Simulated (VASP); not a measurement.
Input:

```yaml
crystal:
  lattice:
    - [0.00000, 4.04889, 4.04889]
    - [4.04889, 0.00000, 4.04889]
    - [4.04889, 4.04889, 0.00000]
  atoms:
    - { symbol: Al, position: [0.62500, 0.12500, 0.62500] }
    - { symbol: Al, position: [0.12500, 0.62500, 0.62500] }
    - { symbol: Al, position: [0.62500, 0.62500, 0.12500] }
    - { symbol: Al, position: [0.62500, 0.62500, 0.62500] }
    - { symbol: Zn, position: [0.00000, 0.00000, 0.00000] }
    - { symbol: Zn, position: [0.25000, 0.25000, 0.25000] }
    - { symbol: O, position: [0.38902, 0.83294, 0.38902] }
    - { symbol: O, position: [0.41706, 0.86098, 0.86098] }
    - { symbol: O, position: [0.38902, 0.38902, 0.83294] }
    - { symbol: O, position: [0.86098, 0.41706, 0.86098] }
    - { symbol: O, position: [0.38902, 0.38902, 0.38902] }
    - { symbol: O, position: [0.86098, 0.86098, 0.86098] }
    - { symbol: O, position: [0.83294, 0.38902, 0.38902] }
    - { symbol: O, position: [0.86098, 0.86098, 0.41706] }
```

These are PBEsol GGA, VASP's PBE PAW potentials (set 64) (plane waves; VASP) values and carry that method's errors. Settings: LREAL = Auto, 520 eV cut-off, 5×5×5 Γ-centred mesh, tetrahedra with Blöchl corrections, potentials Al Zn O.

Task: Tabulate the total density of states (states/eV per cell) against energy (eV; zero at the valence-band maximum or, without a gap, the Fermi level).

Result: 
(E (eV), DOS (states/eV)): (-9.96, 0.00); (-9.72, 0.00); (-9.36, 0.00); (-9.12, 0.00); (-8.76, 0.00); (-8.52, 0.00); (-8.16, 0.00); (-7.92, 0.00); (-7.56, 0.00); (-7.32, 0.00); (-6.96, 0.00); (-6.72, 0.04); (-6.48, 0.83); (-6.12, 4.94); (-5.88, 19.0); (-5.52, 10.1); (-5.28, 7.71); (-4.92, 8.72); (-4.68, 7.34); (-4.32, 11.1); (-4.08, 17.9); (-3.72, 9.25); (-3.48, 10.1); (-3.12, 7.46); (-2.88, 9.81); (-2.64, 13.1); (-2.28, 6.39); (-2.04, 7.25); (-1.68, 14.3); (-1.44, 16.1); (-1.08, 12.0); (-0.84, 7.51); (-0.48, 11.7); (-0.24, 8.18); (0.12, 0.00); (0.36, 0.00); (0.60, 0.00); (0.96, 0.00); (1.20, 0.00); (1.56, 0.00); (1.80, 0.00); (2.16, 0.00); (2.40, 0.00); (2.76, 0.00); (3.00, 0.00); (3.36, 0.00); (3.60, 0.00); (3.96, 0.00); (4.20, 0.03); (4.44, 0.12); (4.80, 0.27); (5.04, 0.37); (5.40, 0.53); (5.64, 0.71); (6.00, 1.30); (6.24, 1.42); (6.60, 1.94); (6.84, 2.76); (7.20, 1.34); (7.44, 0.00)
Within 2 eV below the valence-band maximum the largest weight inside VASP's projection spheres is O p, then Zn d.

The compound is ZnAl2O4 in the spinel structure. It was relaxed first.
